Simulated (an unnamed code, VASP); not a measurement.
**Cross-check of ZnS between VASP and the unnamed code**

Wanted: the spread between two codes on one cell, functional and k mesh. The structure shown is the end of the unnamed-code relaxation below.

Program: the unnamed code. Level of theory: plane waves, with VASP 6.6.1 beside it; PBEsol. Results are calculated unless marked as measured.

## 1. Starting point

Symmetry: I-4m2, No. 119, tetragonal system. Conventional cell: a = 3.712 Å, b = 3.712 Å, c = 5.484 Å, α = 90.00°, β = 90.00°, γ = 90.00°. Zn has 4 S at 2.31 Å nearest. S has 4 Zn at 2.31 Å nearest. Farther neighbours and most contacts between anions are not listed.

## 2. The unnamed code: relaxation, PBEsol

The unnamed code runs on its PAW soft_1 files.

This run makes the geometry at which the two programs are then compared.

Input file input.yaml:

```yaml
crystal:
  lattice:
    - [3.71193522, 0.0, 0.0]
    - [0.0, 3.71193522, 0.0]
    - [0.0, 0.0, 5.420880212]
  atoms:
    - { symbol: Zn, position: [0.0, 0.0, 0.0] }
    - { symbol: Zn, position: [0.5, 0.5, 0.5] }
    - { symbol: S, position: [0.5, 0.0, 0.75] }
    - { symbol: S, position: [1.0, 0.5, 0.25] }
kpoints:
  mp_grid: { grid: [7, 7, 5] }
scf:
  occupations: { method: fermi_dirac, width: 0.02 }
hamiltonian:
  xc: pbesol
  pseudopotentials: { kind: paw, paw: { folder: soft_1 }, xc_functional: pbe }
basis:
  ecutwfc: 600
output:
  forces: true
  stress: true
  write_density: true
  write_potential: true
  elf: true
  volumetric_format: npy
relax:
  f_tol: 0.005
  max_steps: 70
  cell: { stress_tol: 0.02, p_target: 0, fix: [a, b, alpha, beta, gamma] }
```

Command:

```bash
$ dft run input.yaml --threads 4 --pin off --max-ram 18432MiB --backend cpu --events-out ev --progress --plain --runs-dir out
```

Numbers of over 12 decimals in the logs are rounded to 6 here.

What it wrote:

```text
Engine: dft, aarch64-unknown-linux-gnu
Pseudopotentials: kind: paw
Pseudopotential: Zn, paw, valence charge 12, recommended cutoff 420 eV (normal), soft_1/Zn.paw
Pseudopotential: S, paw, valence charge 6, recommended cutoff 420 eV (normal), soft_1/S.paw
Functional definition: PBEsol
  exchange = pbesol_x
  correlation = pbesol_c
Crystal: 4 atoms, lattice volume = 74.691 Å³
Basis set: ecut = 600 eV, 2493 PW (Γ), exchange–correlation on 60×60×90 points (8 copies of the dense FFT grid, shifted against one another)
Bands: 22, of which v1, the nominal top of the filled ones, is band 18 counted from 1 (17 counted from 0)
Symmetry: 16 space group operations
Space group: I-4m2 (ITA 119), of the structure as read, at distance tolerance 4.2e-5 Å
k-points: 30 of 245 (time reversal used)
Non-local potential: Zn, projectors of the file, l = 0: 2, l = 1: 2, l = 2: 3, l = 3: 1
Non-local potential: S, projectors of the file, l = 0: 2, l = 1: 2, l = 2: 1
PAW form: soft (Blöchl's): semilocal exchange-correlation on the pseudo side does not see the compensation charge
PAW frozen core: Zn, regenerated for the run's functional, and the local potential with it (the file was generated under x = pbe(κ = 0.804, μ = 0.219515), c = pbe(β = 0.066725))
PAW frozen core: S, regenerated for the run's functional, and the local potential with it (the file was generated under x = pbe(κ = 0.804, μ = 0.219515), c = pbe(β = 0.066725))
PAW one-centre angular grid: Zn, 590 points (default); XC on 64 Gauss nodes
PAW one-centre angular grid: S, 110 points (default); XC on 64 Gauss nodes
Initial density: superposition of atomic densities (chi_scale 0.1, normalization cell, long waves kept (reshape's long-wave potential 0.00 eV rms))
Initial wavefunctions: pseudopotential atomic-orbital guess
Functional: x = pbesol(κ = 0.804, μ = 0.123457), c = pbesol(β = 0.046)
SCF iter   1: F=—  HF=-8335.042618 eV  |F-HF|=—  |Δ(HF+E_count)|=         —  Δρ=3.92e-2  dr2=6.67e-1  ethr=3.10e-3  ⟨swp⟩=7.0  Hψ=3775  notcnv=0
preconditioner: auto → Resta (q_TF=auto, 2.416 Å⁻¹)  ε∞=6.4  [insulator: Δε(μ)=2.374 eV  Ē_g=11.116 eV  σ=0.020 eV  W_gap=1.00  n_scr=20 (ndim 8)  ℏωp=25.8 eV  f_vac=0.000  D(μ)=0.00/eV (n_scr^D=0)  ε∞_Penn≈6.4]
SCF iter   2: F=—  HF=-8334.901833 eV  |F-HF|=—  |Δ(HF+E_count)|=   1.41e-1  Δρ=1.66e-2  dr2=1.55e-1  ethr=1.85e-3  ⟨swp⟩=2.7  Hψ=1416  notcnv=0
SCF iter   3: F=—  HF=-8334.881803 eV  |F-HF|=—  |Δ(HF+E_count)|=   2.00e-2  Δρ=1.04e-2  dr2=5.06e-2  ethr=4.31e-4  ⟨swp⟩=2.0  Hψ=1260  notcnv=0
SCF iter   4: F=—  HF=-8334.865233 eV  |F-HF|=—  |Δ(HF+E_count)|=   1.66e-2  Δρ=3.42e-3  dr2=5.34e-3  ethr=1.40e-4  ⟨swp⟩=2.0  Hψ=1501  notcnv=0
SCF iter   5: F=—  HF=-8334.866891 eV  |F-HF|=—  |Δ(HF+E_count)|=   1.66e-3  Δρ=4.50e-4  dr2=1.86e-4  ethr=1.48e-5  ⟨swp⟩=2.4  Hψ=1258  notcnv=0
SCF iter   6: F=—  HF=-8334.867084 eV  |F-HF|=—  |Δ(HF+E_count)|=   1.93e-4  Δρ=2.61e-4  dr2=4.89e-5  ethr=5.16e-7  ⟨swp⟩=2.3  Hψ=1183  notcnv=0
SCF iter   7: F=—  HF=-8334.867120 eV  |F-HF|=—  |Δ(HF+E_count)|=   3.67e-5  Δρ=7.50e-5  dr2=1.72e-6  ethr=1.36e-7  ⟨swp⟩=2.1  Hψ=1144  notcnv=0
SCF iter   8: F=—  HF=-8334.867123 eV  |F-HF|=—  |Δ(HF+E_count)|=   3.07e-6  Δρ=2.43e-5  dr2=1.89e-7  ethr=4.78e-9  ⟨swp⟩=2.0  Hψ=1184  notcnv=0
SCF iter   9: F=-8334.867123 eV  HF=-8334.867123 eV  |F-HF|=2.58e-9  |Δ(HF+E_count)|=   7.92e-8  Δρ=1.61e-6  dr2=2.37e-9  ethr=2.78e-10  ⟨swp⟩=9.8  Hψ=5051  notcnv=0
SCF 1 converged in 9 iterations: F = -8334.867123 eV  dr2 = 2.37e-9
  greatest PAW one-centre occupation: 0.982 electrons in one spin orbital (limit 2), on the Zn atom at site 1 (counted from 0), in its partial waves of l = 2
relax step   1: F+E_penalty+E_count = -8334.86712349 eV  Δ(F+E_penalty+E_count) = +0.000e0 eV  max|allowed force component| = 1.422e-16 eV/Å  Δτ_max = 0.0000 Å  P = +2.365 GPa  Ω = 74.691 Å³  fix = [a, b, alpha, beta, gamma]  reactions: a +2.838, b +2.838 GPa  (9 SCF iters, dr2 threshold 1.00e-7 eV, accepted)
[...]
relax step   2: F+E_penalty+E_count = -8334.87026996 eV  Δ(F+E_penalty+E_count) = -3.146e-3 eV  max|allowed force component| = 9.714e-17 eV/Å  Δτ_max = 0.0000 Å  P = +1.756 GPa  Ω = 75.198 Å³  energy of the carried Pulay correction = -2.570e-5 eV  fix = [a, b, alpha, beta, gamma]  reactions: a +2.339, b +2.339 GPa  (5 SCF iters, dr2 threshold 4.00e-7 eV, accepted)
[...]
relax step   3: F+E_penalty+E_count = -8334.87092317 eV  Δ(F+E_penalty+E_count) = -6.532e-4 eV  max|allowed force component| = 1.422e-16 eV/Å  Δτ_max = 0.0000 Å  P = +1.335 GPa  Ω = 75.558 Å³  energy of the carried Pulay correction = -4.386e-5 eV  fix = [a, b, alpha, beta, gamma]  reactions: a +1.998, b +1.998 GPa  (5 SCF iters, dr2 threshold 4.00e-7 eV, accepted)
[...]
relax step   4: F+E_penalty+E_count = -8334.87096807 eV  Δ(F+E_penalty+E_count) = -4.490e-5 eV  max|allowed force component| = 1.318e-16 eV/Å  Δτ_max = 0.0000 Å  P = +1.335 GPa  Ω = 75.558 Å³  fix = [a, b, alpha, beta, gamma]  reactions: a +1.998, b +1.998 GPa  stress off target by 8.68e-3 GPa on what of the cell is left free  SCF on the basis re-selected at this cell (its energy is not comparable with the rows above)  (7 SCF iters)
basis re-selected at this cell: Δ(F+E_penalty+E_count) = -4.490e-5 eV, ΔP = -0.000 GPa vs the last step (what re-selecting the basis moved, of the pressure what is left beyond the Pulay correction that the steps carried, after the strain that the cell walked since its last selection, with what the two solves' SCF thresholds leave and, on support functions, any second-order correction that the steps lacked; it is no m [...]
SCF converged after 7 iterations
Free energy (F): -8334.870968 eV
Harris-Foulkes:  -8334.870968 eV  (|F-HF|=0.00e0)
Internal energy: -8334.870968 eV  (E = F + TS)
E sigma→0 (E₀):  -8334.870968 eV
Fermi energy:    7.354653 eV
--- Per-component energies (eV) ---
  E_band       = 19.781484
  E_kinetic    = 508.451029
  E_local      = -4480.078519  (includes V_loc(G=0)·N_el)
  E_nonlocal   = 1712.709671
  E_hartree    = 1704.011409
  E_xc         = -332.500242
  E_vxc        = -269.153205  (∫ρ·V_xc dr)
  E_paw        = -4905.328305  (= ΣΔE_a)
  E_vpaw       = -860.170451  (= ΣTr[D̂ρ^β])
  E_aug_tail   = 0.000022  (compensation charges beyond the density's cutoff)
  E_ewald      = -2543.854644
  E_core_change = 1.718610  (= ΣΔE_core)
  E_smearing   = -0.000000  (= −TS)
  E_closure    = 0.000000  (closes the sum)
  Σ components = -8334.870968   (vs F -8334.870968, Δ=0.00e0)
--- Forces (eV/Å), atoms counted from 1 ---
  atom   1  Zn     0.00000000     0.00000000     0.00000000
  atom   2  Zn     0.00000000     0.00000000     0.00000000
  atom   3  S     -0.00000000    -0.00000000    -0.00000000
  atom   4  S     -0.00000000    -0.00000000    -0.00000000
  max |Σ_I F_I| component: 2.78e-17 eV/Å
--- Stress (GPa, compression-positive) ---
        1.998260       0.000000      -0.000000
        0.000000       1.998260       0.000000
       -0.000000       0.000000       0.008678
  P = ⅓ Tr σ = 1.3351 GPa (13.351 kbar)
--- Band table (eV; the first three rows and the last of 30) ---
  k-point 0: bands = [... 14 lower, 4.0005, 6.1251, 6.3009, 6.3009, 8.3922, 9.5465, 10.4697, 12.4850]
  k-point 1: bands = [... 14 lower, 4.1841, 5.3425, 6.0128, 6.0128, 9.2376, 9.7332, 10.6230, 12.0307]
  k-point 2: bands = [... 14 lower, 4.6826, 4.6826, 5.3636, 5.3636, 10.2572, 10.4347, 10.9248, 11.1817]
  k-point 29: bands = [... 14 lower, 2.9544, 3.1781, 3.7704, 3.9050, 10.8292, 11.3063, 11.8133, 12.2338]
--- Relaxed structure (3 steps of the walk, 3 accepted, 1 SCFs on fresh bases) ---
  F+E_penalty+E_count = -8334.87096807 eV   max|allowed force component| = 1.318e-16 eV/Å   (the final SCF, on the basis selected at the relaxed cell)
  cell:  # Å, volume = 75.5580 Å³
    - [3.71193522, 0, 0]
    - [0, 3.71193522, 0.0]
    - [0, 0.0, 5.483776]
  atoms:
    - { symbol: Zn, position: [0, 0, 0] }
    - { symbol: Zn, position: [0.500000, 0.500000, 0.5] }
    - { symbol: S, position: [0.500000, 0, 0.75] }
    - { symbol: S, position: [1.000000, 0.500000, 0.25] }
```

Together with a second run for the bands (not shown), it took 18 s on 4 threads of Arm Neoverse V1, shared host.

## 3. VASP: single point, PBEsol, pair 1

The same cell, functional, mesh and smearing now go to VASP, with its own data sets.

Lines of VASP's logs that name or quote its potential files are left out.

Input file INCAR:

```
SYSTEM = ZnS
PREC = Accurate
ENCUT = 500
EDIFF = 1E-06
NELM = 120
ISMEAR = -1
SIGMA = 0.02
LREAL = .FALSE.
ALGO = Normal
GGA = PS
NBANDS = 24
LORBIT = 11
LWAVE = .FALSE.
LCHARG = .FALSE.
ISIF = 2
LASPH = .TRUE.
GGA_COMPAT = .FALSE.
EFERMI = MIDGAP
KPAR = 2
```

Input file POSCAR:

```
ZnS
1.0
    3.7119352200      0.0000000000      0.0000000000
    0.0000000000      3.7119352200      0.0000000000
    0.0000000000      0.0000000000      5.4837756728
Zn S
2 2
Direct
    0.0000000000      0.0000000000      0.0000000000
    0.5000000000      0.5000000000      0.5000000000
    0.5000000000      0.0000000000      0.7500000000
    0.0000000000      0.5000000000      0.2500000000
```

Input file KPOINTS:

```
Automatic mesh
0
Gamma
7 7 5
0 0 0
```

PAW data sets: Zn and S (PBE family, release 64).

Command:

```bash
$ mpirun -np 2 vasp_std
```

What it wrote:

```text
[banner, memory and clock lines left out]
running    2 mpi-ranks, on    1 nodes
 distrk:  each k-point on    1 cores,    2 groups
 distr:  one band on    1 cores,    1 groups

 POSCAR found type information on POSCAR ZnS
 POSCAR found :  2 types and       4 ions
|                                                                             |
|               ----> ADVICE to this user running VASP <----                  |
|                                                                             |
|     You enforced a specific xc type in the INCAR file but a different       |
|     [... a line on the potential file left out ...]
|     I HOPE YOU KNOW WHAT YOU ARE DOING!                                     |
|                                                                             |

 LDA part: xc-table for (Slater+PW92), standard interpolation
 POSCAR, INCAR and KPOINTS ok, starting setup
 FFT: planning ... GRIDC
 FFT: planning ... GRID_SOFT
 FFT: planning ... GRID
 WAVECAR not read
 entering main loop
       N       E                     dE             d eps       ncg     rms          rms(c)
DAV:   1     0.224328560168E+03    0.22433E+03   -0.17223E+04  1440   0.179E+03
DAV:   2     0.374102626929E+01   -0.22059E+03   -0.21259E+03  1560   0.349E+02
DAV:   3    -0.155950335418E+02   -0.19336E+02   -0.19241E+02  1776   0.107E+02
DAV:   4    -0.159738293507E+02   -0.37880E+00   -0.37859E+00  1688   0.155E+01
DAV:   5    -0.159808208645E+02   -0.69915E-02   -0.69906E-02  1824   0.204E+00    0.103E+01
DAV:   6    -0.151576185163E+02    0.82320E+00   -0.20439E+00  1960   0.441E+01    0.781E+00
DAV:   7    -0.151703365739E+02   -0.12718E-01   -0.15599E+00  1568   0.751E+00    0.348E+00
DAV:   8    -0.151566310160E+02    0.13706E-01   -0.49329E-02  2016   0.273E+00    0.106E+00
DAV:   9    -0.151559469478E+02    0.68407E-03   -0.15403E-02  2000   0.193E+00    0.234E-01
DAV:  10    -0.151560355481E+02   -0.88600E-04   -0.77072E-04  1864   0.364E-01    0.136E-01
DAV:  11    -0.151561356357E+02   -0.10009E-03   -0.19138E-04  1704   0.139E-01    0.788E-02
DAV:  12    -0.151561322045E+02    0.34311E-05   -0.29112E-05  1776   0.110E-01    0.861E-03
DAV:  13    -0.151561337962E+02   -0.15916E-05   -0.44043E-06  1608   0.132E-02    0.392E-03
DAV:  14    -0.151561335602E+02    0.23598E-06   -0.40653E-07  1072   0.493E-03
   1 F= -.15156134E+02 E0= -.15156134E+02  d E =0.000000E+00
```

Parts of OUTCAR (step 3):

```text
ion  position               nearest neighbor table
   1  0.000  0.000  0.000-   3 2.31   4 2.31   4 2.31   3 2.31
   2  0.500  0.500  0.500-   3 2.31   4 2.31   3 2.31   4 2.31
   3  0.500  0.000  0.750-   1 2.31   2 2.31   2 2.31   1 2.31
   4  0.000  0.500  0.250-   1 2.31   2 2.31   1 2.31   2 2.31

  LATTYP: Found a simple tetragonal cell.
 ALAT       =     3.7119352200
 C/A-ratio  =     1.4773360384

 Subroutine GETGRP returns: Found  8 space group operations
 (whereof  8 operations were pure point group operations)

The static configuration has the point symmetry D_2d.

 Found     30 irreducible k-points:

   k-points           NKPTS =     30   k-points in BZ     NKDIM =     30   number of bands    NBANDS=     24

   dimension x,y,z NGX =    28 NGY =   28 NGZ =   40
   dimension x,y,z NGXF=    56 NGYF=   56 NGZF=   80

   ENCUT  =  500.0 eV  36.75 Ry    6.06 a.u.   6.77  6.77 10.00*2*pi/ulx,y,z

   NELECT =      36.0000    total number of electrons

 k-points in reciprocal lattice and weights: Automatic mesh
   0.00000000  0.00000000  0.00000000       0.004
   0.14285714  0.00000000  0.00000000       0.016
   0.28571429  0.00000000  0.00000000       0.016
   0.42857143  0.00000000  0.00000000       0.016
   0.14285714  0.14285714  0.00000000       0.016
   0.28571429  0.14285714  0.00000000       0.033
   0.42857143  0.14285714  0.00000000       0.033
   0.28571429  0.28571429  0.00000000       0.016
   0.42857143  0.28571429  0.00000000       0.033
[...]
0.42857143  0.28571429  0.40000000       0.065
   0.42857143  0.42857143  0.40000000       0.033

 average (electrostatic) potential at core
       1 -35.7844       2 -35.7844       3 -88.3741       4 -88.3741

 E-fermi :   3.5357

 k-point     1 :       0.0000    0.0000    0.0000
  band No.  band energies     occupation
    ...
     14       0.1836      2.00000
     15       0.1836      2.00000
     16       2.3096      2.00000
     17       2.4839      2.00000
     18       2.4839      2.00000
     19       4.5874      0.00000
     20       5.7357      0.00000
     21       6.6703      0.00000
     22       8.7083      0.00000
     23       8.7205      0.00000
    ...

 k-point     2 :       0.1429    0.0000    0.0000
  band No.  band energies     occupation
    ...
     14      -0.3926      2.00000
     15       0.3378      2.00000
     16       1.4697      2.00000
     17       2.0024      2.00000
     18       2.4284      2.00000
     19       5.4116      0.00000
     20       6.1807      0.00000
     21       7.4018      0.00000
     22       8.4204      0.00000
     23       8.8926      0.00000
    ...

 k-point     3 :       0.2857    0.0000    0.0000
  band No.  band energies     occupation
    ...
     14      -1.0546      2.00000
     15      -0.0167      2.00000
     16       0.7524      2.00000
     17       1.1473      2.00000
     18       2.2304      2.00000
     19       6.4822      0.00000
     20       6.7533      0.00000
     21       8.2916      0.00000
     22       8.9556      0.00000
     23       9.3577      0.00000
    ...

  Total        1.0357332      1.0357332      0.0978765      0.0000000      0.0000000      0.0000000
  in kB       21.9623106     21.9623106      2.0754330      0.0000000      0.0000000      0.0000000
  external PRESSURE =      15.3333514 kB  Pullay stress =       0.0000000 kB

  energy-cutoff  :      500.00
  volume of cell :       75.56
      direct lattice vectors                 reciprocal lattice vectors
     3.711935220  0.000000000  0.000000000     0.269401253  0.000000000  0.000000000
     0.000000000  3.711935220  0.000000000     0.000000000  0.269401253  0.000000000
     0.000000000  0.000000000  5.483775673     0.000000000  0.000000000  0.182356110

 POSITION                                       TOTAL-FORCE (eV/Angst)
 -----------------------------------------------------------------------------------
      0.00000      0.00000      0.00000         0.000000     -0.000000      0.000000
      1.85597      1.85597      2.74189        -0.000000      0.000000     -0.000000
      1.85597      0.00000      4.11283         0.000000     -0.000000      0.000000
      0.00000      1.85597      1.37094         0.000000      0.000000      0.000000
 -----------------------------------------------------------------------------------
    total drift:                                0.000000      0.000000      0.000000

  FREE ENERGIE OF THE ION-ELECTRON SYSTEM (eV)
  ---------------------------------------------------
  free  energy   TOTEN  =       -15.1561335602 eV

  energy  without entropy=      -15.1561335602  energy(sigma->0) =      -15.15613356

 total charge
# of ion       s       p       d       tot
------------------------------------------
    1        0.537   0.519   9.803  10.860
    2        0.537   0.519   9.803  10.860
    3        1.308   2.431   0.000   3.739
    4        1.308   2.431   0.000   3.739
--------------------------------------------------
tot          3.690   5.901  19.607  29.198

[... 3 further parts left out ...]
```

The run ends at a pressure of 1.53 GPa.

## 4. Side by side

Known differences besides the potentials themselves: the cutoff is 600 eV in the unnamed code and 500 eV in VASP; the unnamed code makes its cores anew for this functional, VASP keeps those of its PBE data sets; the unnamed code's pressure holds a Pulay correction, VASP's none. Total energies have different zeros and are not compared.

The two programs side by side:

| quantity | unnamed code | VASP | difference |
| --- | --- | --- | --- |
| pressure (GPa) | 1.34 | 1.53 | -0.20 |
| gap on the k mesh (eV) | 2.091 | 2.103 | -0.012 |

A gap on the mesh is an upper bound, since the band edges may lie between its points.

## 5. The unnamed code: relaxation, PBEsol

This run makes the geometry at which the two programs are then compared. The cell compared in this pair holds 76.22 Å³, against 75.56 Å³ for the pair before.

The structure compared here is the end of the unnamed-code relaxation.

input.yaml, the sections that differ from step 2:

```yaml
crystal:
  lattice:
    - [3.74981211, 0.0, 0.0]
    - [0.0, 3.74981211, 0.0]
    - [0.0, 0.0, 5.388740606]
  atoms:
    - { symbol: Zn, position: [0.0, 0.0, 0.0] }
    - { symbol: Zn, position: [0.5, 0.5, 0.5] }
    - { symbol: S, position: [0.5, 0.0, 0.75] }
    - { symbol: S, position: [1.0, 0.5, 0.25] }
output:
  forces: true
  stress: true
# kpoints, scf, hamiltonian, basis, relax: as in step 2
```

Command:

```bash
$ dft run input.yaml --threads 4 --pin off --max-ram 18432MiB --backend cpu --events-out ev --progress --plain --runs-dir out
```

What it wrote:

```text
[...]
Crystal: 4 atoms, lattice volume = 75.772 Å³
Basis set: ecut = 600 eV, 2517 PW (Γ), exchange–correlation on 60×60×90 points (8 copies of the dense FFT grid, shifted against one another)
Bands: 22, of which v1, the nominal top of the filled ones, is band 18 counted from 1 (17 counted from 0)
Symmetry: 16 space group operations
[...]
k-points: 30 of 245 (time reversal used)
[...]
-0.000000       0.000000       0.003069
  P = ⅓ Tr σ = 0.6495 GPa (6.495 kbar)
--- Relaxed structure (3 steps of the walk, 3 accepted, 1 SCFs on fresh bases) ---
[...]
cell:  # Å, volume = 76.2179 Å³
    - [3.74981211, 0.0, 0]
    - [0.0, 3.74981211, 0]
    - [0, 0, 5.420479]
  atoms:
    - { symbol: Zn, position: [0, 0, 0] }
    - { symbol: Zn, position: [0.5, 0.5, 0.500000] }
    - { symbol: S, position: [0.5, 0, 0.75] }
    - { symbol: S, position: [1.0, 0.5, 0.250000] }
[key lines of the parts left out:]
SCF converged after 8 iterations
Free energy (F): -8334.885174 eV
Fermi energy:    7.206796 eV
```

Together with a second run for the bands (not shown), it took 15 s on 4 threads of Arm Neoverse V1, shared host.

(Continued in part 2 of 2.)

[Lines on the potential files, build, host, timing and source positions are cut from VASP's logs without a mark.]

[Logs are printed without paths, hosts, clocks, repeated set-up lines and the standing remarks that a program may print on its own settings, such as how far it seeks lower states.]

[Hosts, paths, dates, database ids (printed as entryN), source tags and the programs' standing remarks are cut or masked in the printed files.]

[VASP runs that did not converge can be left out without a line of their own.]
